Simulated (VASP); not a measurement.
Level of theory: HSE06 screened hybrid, VASP's PBE PAW potentials (set 64) (plane waves; VASP).

VASP ran on this input.

### POSCAR
```
CuGa31As32
11.522210
  1.0000000366   0.0000000000   0.0000000000
  0.0000000000   1.0000000366   0.0000000000
  0.0000000000   0.0000000000   1.0000000366
Ga As Cu
31 32 1
Cartesian
  0.5000573693   0.0001785866   0.0001776317
  0.7499007302   0.2499520720   0.9999764039
  0.7498351940   0.9997082681   0.2502603455
  0.0000150223   0.9999697503   0.9999788902
  0.2503374129   0.2501864221   0.0004956771
  0.4999875893   0.5000273483   0.0001743289
  0.7498278713   0.7498673631   0.0002758698
  0.2503645885   0.0006288375   0.2503570760
  0.5020937620   0.2525587378   0.2525386488
  0.7478896927   0.4981549611   0.2522402486
  0.5000107603   0.0001149865   0.4999843904
  0.7478648589   0.2523401197   0.4981705205
  0.7497670821   0.0003722744   0.7497332071
  0.9999316643   0.4999452442   0.0002764791
  0.2500605841   0.7499970402   0.9999490578
  0.0004304856   0.2502234096   0.2502608421
  0.2523614431   0.5019866388   0.2522969614
  0.4981396759   0.7477804548   0.2522708326
  0.9999010575   0.0000319980   0.5000048258
  0.2522767449   0.2524005125   0.5020730229
  0.7475704654   0.7476063793   0.5020796029
  0.2501788690   0.9997730808   0.7498187892
  0.4981457201   0.2522265974   0.7480337701
  0.7480423579   0.5016465077   0.7481593166
  0.9997044116   0.7498985479   0.2502496545
  0.0000664484   0.5000745649   0.4999536500
  0.2521952735   0.7478782792   0.4981322109
  0.9998561798   0.2500237715   0.7498355121
  0.2516591591   0.4983416904   0.7484945707
  0.5017335347   0.7479315832   0.7481152315
  0.0002003351   0.7499685928   0.7497629165
  0.6251779324   0.1251959315   0.1254067188
  0.8748583650   0.3747471188   0.1253009505
  0.8748454893   0.1252206032   0.3748369480
  0.1249928209   0.1249864807   0.1250137770
  0.3752647981   0.3752213245   0.1257710413
  0.6248261360   0.6248394261   0.1256940606
  0.8750293266   0.8750866537   0.1249943098
  0.3753112818   0.1259127244   0.3753447235
  0.6203946078   0.3801235794   0.3800466803
  0.8743538643   0.6248866127   0.3752556442
  0.6247484515   0.1257613071   0.6247820875
  0.8745397151   0.3751581016   0.6248774743
  0.8750493019   0.1249208049   0.8750580445
  0.1251265035   0.6251988553   0.1252943293
  0.3748402648   0.8749921712   0.1253180866
  0.1257406573   0.3752484310   0.3752455170
  0.3795868008   0.6204858805   0.3796944265
  0.6248056712   0.8743359080   0.3752994200
  0.1251847965   0.1251066267   0.6251819227
  0.3789937954   0.3797762638   0.6214319724
  0.6205681065   0.6203681968   0.6212261930
  0.8747469149   0.8749047381   0.6252032943
  0.3747995624   0.1251296744   0.8749571425
  0.6248631749   0.3750452634   0.8746627565
  0.8749712350   0.6252305369   0.8749749975
  0.1251856604   0.8750087157   0.3748537737
  0.1255758471   0.6249169833   0.6248392753
  0.3752201224   0.8744288878   0.6248290184
  0.1249678366   0.3746885849   0.8752045341
  0.3750810536   0.6249650713   0.8746660294
  0.6252031383   0.8750311552   0.8749556055
  0.1249521929   0.8750957075   0.8750356093
  0.4996364019   0.5000951934   0.5009042853
```

**INCAR**
```
SYSTEM = CuGa31As32
PREC = Normal; ENCUT = 400; LREAL = Auto
LASPH = .TRUE.; ISYM = 0; NELECT = 263.0
EDIFF = 1E-5; NELM = 50; NELMIN = 4
ALGO = Normal; LMAXMIX = 4
ISMEAR = 0; SIGMA = 0.05
GGA = PE; LHFCALC = .TRUE.; AEXX = 0.25
HFSCREEN = 0.2; PRECFOCK = Fast
ISPIN = 2; MAGMOM = 64*0.0156; NUPDOWN = 1
ISIF = 0
LWAVE = .FALSE.; LCHARG = .FALSE.; LORBIT = 10
```

**KPOINTS**
```
Automatic mesh
0
Gamma
1 1 1
0 0 0
```

POTCAR, in this order: Ga As Cu (PBE.64 set). Program: vasp_gam. Read from the step before: WAVECAR.

Output of the run:

### OUTCAR
```
 ion  position               nearest neighbor table
   1  0.500  0.000  0.000-  32 2.50  54 2.50  62 2.50  46 2.50
   2  0.750  0.250  1.000-  32 2.49  33 2.50  44 2.50  55 2.50
   3  0.750  1.000  0.250-  32 2.49  38 2.50  34 2.50  49 2.50
   4  0.000  1.000  1.000-  63 2.49  44 2.49  38 2.49  35 2.49
   5  0.250  0.250  0.000-  54 2.50  35 2.50  60 2.50  36 2.50
   6  0.500  0.500  0.000-  36 2.50  37 2.50  61 2.50  55 2.50
   7  0.750  0.750  0.000-  56 2.50  62 2.50  38 2.50  37 2.50
   8  0.250  0.001  0.250-  35 2.50  46 2.50  39 2.50  57 2.50
   9  0.502  0.253  0.253-  40 2.49  39 2.50  36 2.50  32 2.51
  10  0.748  0.498  0.252-  40 2.49  41 2.50  37 2.50  33 2.51
  11  0.500  0.000  0.500-  39 2.50  42 2.50  49 2.50  59 2.50
  12  0.748  0.252  0.498-  40 2.49  43 2.50  42 2.50  34 2.51
  13  0.750  0.000  0.750-  53 2.49  62 2.50  44 2.50  42 2.50
  14  1.000  0.500  0.000-  33 2.50  60 2.50  45 2.50  56 2.50
  15  0.250  0.750  1.000-  45 2.50  63 2.50  46 2.50  61 2.50
  16  0.000  0.250  0.250-  35 2.49  33 2.50  34 2.50  47 2.50
  17  0.252  0.502  0.252-  48 2.48  36 2.50  47 2.50  45 2.51
  18  0.498  0.748  0.252-  48 2.48  37 2.50  49 2.50  46 2.51
  19  1.000  0.000  0.500-  34 2.50  57 2.50  53 2.50  50 2.50
  20  0.252  0.252  0.502-  51 2.49  47 2.50  39 2.50  50 2.51
  21  0.748  0.748  0.502-  52 2.49  49 2.50  41 2.50  53 2.51
  22  0.250  1.000  0.750-  50 2.49  54 2.50  63 2.50  59 2.50
  23  0.498  0.252  0.748-  51 2.48  55 2.50  42 2.50  54 2.51
  24  0.748  0.502  0.748-  52 2.48  43 2.50  55 2.50  56 2.51
  25  1.000  0.750  0.250-  45 2.50  38 2.50  57 2.50  41 2.50
  26  0.000  0.500  0.500-  47 2.50  41 2.50  58 2.50  43 2.50
  27  0.252  0.748  0.498-  48 2.48  59 2.50  58 2.50  57 2.51
  28  1.000  0.250  0.750-  50 2.49  44 2.50  60 2.50  43 2.50
  29  0.252  0.498  0.748-  51 2.48  61 2.50  58 2.50  60 2.51
  30  0.502  0.748  0.748-  52 2.48  61 2.50  59 2.50  62 2.51
  31  0.000  0.750  0.750-  53 2.49  63 2.50  56 2.50  58 2.50
  32  0.625  0.125  0.125-   2 2.49   3 2.49   1 2.50   9 2.51
  33  0.875  0.375  0.125-  16 2.50   2 2.50  14 2.50  10 2.51
  34  0.875  0.125  0.375-   3 2.50  16 2.50  19 2.50  12 2.51
  35  0.125  0.125  0.125-   4 2.49  16 2.49   5 2.50   8 2.50
  36  0.375  0.375  0.126-   6 2.50   5 2.50  17 2.50   9 2.50
  37  0.625  0.625  0.126-   6 2.50   7 2.50  18 2.50  10 2.50
  38  0.875  0.875  0.125-   4 2.49   3 2.50  25 2.50   7 2.50
  39  0.375  0.126  0.375-  11 2.50   8 2.50   9 2.50  20 2.50
  40  0.620  0.380  0.380-  64 2.41  10 2.49   9 2.49  12 2.49
  41  0.874  0.625  0.375-  26 2.50  25 2.50  10 2.50  21 2.50
  42  0.625  0.126  0.625-  11 2.50  13 2.50  12 2.50  23 2.50
  43  0.875  0.375  0.625-  26 2.50  28 2.50  12 2.50  24 2.50
  44  0.875  0.125  0.875-   4 2.49   2 2.50  28 2.50  13 2.50
  45  0.125  0.625  0.125-  25 2.50  15 2.50  14 2.50  17 2.51
  46  0.375  0.875  0.125-  15 2.50   8 2.50   1 2.50  18 2.51
  47  0.126  0.375  0.375-  26 2.50  16 2.50  20 2.50  17 2.50
  48  0.380  0.620  0.380-  64 2.41  17 2.48  27 2.48  18 2.48
  49  0.625  0.874  0.375-  11 2.50   3 2.50  18 2.50  21 2.50
  50  0.125  0.125  0.625-  28 2.49  22 2.49  19 2.50  20 2.51
  51  0.379  0.380  0.621-  64 2.40  29 2.48  23 2.48  20 2.49
  52  0.621  0.620  0.621-  64 2.41  24 2.48  30 2.48  21 2.49
  53  0.875  0.875  0.625-  31 2.49  13 2.49  19 2.50  21 2.51
  54  0.375  0.125  0.875-   5 2.50  22 2.50   1 2.50  23 2.51
  55  0.625  0.375  0.875-   6 2.50   2 2.50  23 2.50  24 2.50
  56  0.875  0.625  0.875-   7 2.50  31 2.50  14 2.50  24 2.51
  57  0.125  0.875  0.375-  25 2.50   8 2.50  19 2.50  27 2.51
  58  0.126  0.625  0.625-  26 2.50  31 2.50  27 2.50  29 2.50
  59  0.375  0.874  0.625-  11 2.50  22 2.50  27 2.50  30 2.50
  60  0.125  0.375  0.875-  28 2.50   5 2.50  14 2.50  29 2.51
  61  0.375  0.625  0.875-  15 2.50   6 2.50  30 2.50  29 2.50
  62  0.625  0.875  0.875-   7 2.50  13 2.50   1 2.50  30 2.51
  63  0.125  0.875  0.875-   4 2.49  15 2.50  22 2.50  31 2.50
  64  0.500  0.500  0.501-  51 2.40  52 2.41  40 2.41  48 2.41
 Subroutine IBZKPT returns following result:
 Found      1 irreducible k-points:

 Following reciprocal coordinates:
            Coordinates               Weight
  0.000000  0.000000  0.000000      1.000000
 Subroutine IBZKPT_HF returns following result:
   k-points           NKPTS =      1   k-points in BZ     NKDIM =      1   number of bands    NBANDS=    164
   number of dos      NEDOS =    301   number of ions     NIONS =     64
   total plane-waves  NPLWV = 175616
...
```

File OSZICAR:
```
       N       E                     dE             d eps       ncg     rms          rms(c)
DAV:   1    -0.312388584843E+03   -0.31239E+03   -0.22037E+01   864   0.232E+01    0.137E+01
DAV:   2    -0.312419544684E+03   -0.30960E-01   -0.24010E+00   964   0.146E+01    0.917E+00
DAV:   3    -0.312378794119E+03    0.40751E-01   -0.49524E-01   928   0.792E+00    0.544E+00
DAV:   4    -0.312385331786E+03   -0.65377E-02   -0.16355E-01  1040   0.303E+00    0.314E+00
DAV:   5    -0.312417869039E+03   -0.32537E-01   -0.64004E-02   976   0.116E+00    0.180E+00
DAV:   6    -0.312433251221E+03   -0.15382E-01   -0.61790E-02  1000   0.106E+00    0.101E+00
DAV:   7    -0.312452586970E+03   -0.19336E-01   -0.95640E-02   952   0.571E-01    0.582E-01
DAV:   8    -0.312477258136E+03   -0.24671E-01   -0.12462E-01   928   0.621E-01    0.398E-01
DAV:   9    -0.312497283235E+03   -0.20025E-01   -0.95082E-02   928   0.573E-01    0.362E-01
DAV:  10    -0.312505850298E+03   -0.85671E-02   -0.46422E-02   928   0.388E-01    0.317E-01
DAV:  11    -0.312507523250E+03   -0.16730E-02   -0.17150E-02   920   0.281E-01    0.240E-01
DAV:  12    -0.312507323738E+03    0.19951E-03   -0.51754E-03   976   0.173E-01    0.181E-01
DAV:  13    -0.312507031784E+03    0.29195E-03   -0.16776E-03   928   0.116E-01    0.117E-01
DAV:  14    -0.312506979449E+03    0.52335E-04   -0.10082E-03   936   0.796E-02    0.724E-02
DAV:  15    -0.312507064246E+03   -0.84797E-04   -0.77049E-04   912   0.590E-02    0.415E-02
DAV:  16    -0.312507177099E+03   -0.11285E-03   -0.59417E-04   840   0.463E-02    0.235E-02
DAV:  17    -0.312507274869E+03   -0.97770E-04   -0.45274E-04   800   0.386E-02    0.157E-02
DAV:  18    -0.312507351381E+03   -0.76512E-04   -0.34919E-04   760   0.333E-02    0.126E-02
DAV:  19    -0.312507411427E+03   -0.60047E-04   -0.27798E-04   696   0.299E-02    0.111E-02
DAV:  20    -0.312507459642E+03   -0.48215E-04   -0.22265E-04   600   0.272E-02    0.963E-03
DAV:  21    -0.312507499064E+03   -0.39422E-04   -0.18535E-04   632   0.248E-02    0.864E-03
DAV:  22    -0.312507531477E+03   -0.32413E-04   -0.14987E-04   504   0.231E-02    0.747E-03
DAV:  23    -0.312507558225E+03   -0.26749E-04   -0.12682E-04   552   0.209E-02    0.691E-03
DAV:  24    -0.312507580517E+03   -0.22292E-04   -0.10515E-04   472   0.190E-02    0.604E-03
DAV:  25    -0.312507598598E+03   -0.18081E-04   -0.84548E-05   424   0.176E-02    0.544E-03
DAV:  26    -0.312507613829E+03   -0.15230E-04   -0.74940E-05   472   0.157E-02    0.513E-03
DAV:  27    -0.312507626537E+03   -0.12708E-04   -0.61200E-05   440   0.155E-02    0.452E-03
DAV:  28    -0.312507636837E+03   -0.10299E-04   -0.49338E-05   392   0.147E-02    0.414E-03
DAV:  29    -0.312507645330E+03   -0.84936E-05   -0.41540E-05   376   0.136E-02
   1 F= -.31250765E+03 E0= -.31250764E+03  d E =-.895998E-06  mag=     1.0000
```

### OUTCAR
```
------------------------ aborting loop because EDIFF is reached ----------------------------------------
  volume of cell :     1529.70
      direct lattice vectors                 reciprocal lattice vectors
    11.522210422  0.000000000  0.000000000     0.086788903  0.000000000  0.000000000
     0.000000000 11.522210422  0.000000000     0.000000000  0.086788903  0.000000000
     0.000000000  0.000000000 11.522210422     0.000000000  0.000000000  0.086788903
  FREE ENERGIE OF THE ION-ELECTRON SYSTEM (eV)
  ---------------------------------------------------
  free  energy   TOTEN  =      -312.5076453301 eV

  energy  without entropy=     -312.5076444341  energy(sigma->0) =     -312.50764488

  exchange ACFDT corr.  =         0.00000000  see jH, gK, PRB 81, 115126

 total charge

# of ion       s       p       d       tot
------------------------------------------
    1        1.088   1.169   0.131   2.388
    2        1.083   1.177   0.133   2.393
    3        1.083   1.177   0.133   2.392
    4        1.083   1.180   0.133   2.396
    5        1.083   1.177   0.133   2.393
    6        1.082   1.179   0.133   2.394
    7        1.083   1.176   0.132   2.392
    8        1.083   1.176   0.133   2.392
    9        1.087   1.165   0.130   2.381
   10        1.087   1.167   0.130   2.383
   11        1.082   1.179   0.133   2.394
   12        1.087   1.165   0.130   2.382
   13        1.083   1.177   0.133   2.392
   14        1.088   1.170   0.131   2.389
   15        1.083   1.177   0.133   2.392
   16        1.083   1.177   0.133   2.393
   17        1.087   1.166   0.130   2.383
   18        1.087   1.167   0.130   2.383
   19        1.088   1.169   0.131   2.388
   20        1.087   1.165   0.130   2.382
   21        1.087   1.165   0.130   2.382
   22        1.083   1.177   0.133   2.392
   23        1.087   1.166   0.130   2.383
   24        1.087   1.166   0.130   2.383
   25        1.083   1.176   0.133   2.392
   26        1.082   1.179   0.133   2.394
   27        1.087   1.166   0.130   2.382
   28        1.083   1.177   0.133   2.392
   29        1.087   1.168   0.130   2.385
   30        1.087   1.166   0.130   2.383
   31        1.083   1.177   0.133   2.392
   32        1.215   1.602   0.025   2.843
   33        1.215   1.603   0.025   2.843
   34        1.215   1.602   0.025   2.842
   35        1.213   1.610   0.025   2.848
   36        1.212   1.610   0.025   2.846
   37        1.212   1.609   0.025   2.846
   38        1.213   1.610   0.025   2.848
   39        1.212   1.610   0.025   2.846
   40        1.226   1.571   0.030   2.827
   41        1.212   1.609   0.025   2.846
   42        1.212   1.609   0.025   2.846
   43        1.212   1.609   0.025   2.846
   44        1.213   1.610   0.025   2.848
   45        1.215   1.602   0.025   2.842
   46        1.215   1.602   0.025   2.842
   47        1.212   1.609   0.025   2.846
   48        1.225   1.572   0.030   2.828
   49        1.212   1.609   0.025   2.846
   50        1.215   1.603   0.025   2.843
   51        1.225   1.575   0.030   2.830
   52        1.225   1.572   0.030   2.828
   53        1.215   1.603   0.025   2.843
   54        1.215   1.603   0.025   2.843
   55        1.212   1.609   0.025   2.846
   56        1.215   1.602   0.025   2.842
   57        1.215   1.602   0.025   2.842
   58        1.211   1.609   0.025   2.846
   59        1.212   1.609   0.025   2.846
   60        1.215   1.603   0.025   2.843
   61        1.211   1.609   0.025   2.846
   62        1.215   1.602   0.025   2.842
   63        1.213   1.610   0.025   2.848
   64        0.399   0.374   9.246  10.020
--------------------------------------------------
tot         72.900  87.980  14.148 175.029

 magnetization (x)

# of ion       s       p       d       tot
------------------------------------------
    1       -0.001   0.004   0.002   0.005
    2       -0.001   0.001   0.002   0.002
    3       -0.001  -0.003   0.002  -0.003
    4       -0.001   0.001   0.001   0.002
    5       -0.000   0.004   0.001   0.004
    6       -0.001  -0.000   0.001   0.000
    7       -0.001  -0.003   0.002  -0.003
    8       -0.001   0.002   0.002   0.002
    9       -0.002   0.010   0.005   0.013
   10       -0.002  -0.012   0.002  -0.013
   11       -0.001  -0.000   0.001   0.000
   12       -0.002   0.010   0.005   0.013
   13       -0.001   0.001   0.002   0.002
   14       -0.001   0.003   0.002   0.004
   15       -0.001   0.001   0.002   0.002
   16       -0.001   0.002   0.002   0.002
   17       -0.002   0.010   0.005   0.013
   18       -0.002  -0.012   0.002  -0.013
   19       -0.001   0.004   0.002   0.005
   20        0.001   0.005  -0.000   0.006
   21       -0.002  -0.012   0.002  -0.012
...
```
(Selected blocks of OUTCAR.)

The cell is charged, with a uniform compensating background. The supercell is sampled at Γ alone, which is coarse: total energies, pressure and levels can be off, energies of defects by several tenths of an eV.

The cell is a supercell with a defect, built from GaAs (zinc blende): Cu_Ga, charge +1. The total moment was held at 1 μB (NUPDOWN = 1). Cu_Ga has three holes in this charge state, so a high-spin state of 3 μB is also possible and may lie lower; this run doesn't test it. The cell's shape comes from a PBE relaxation.
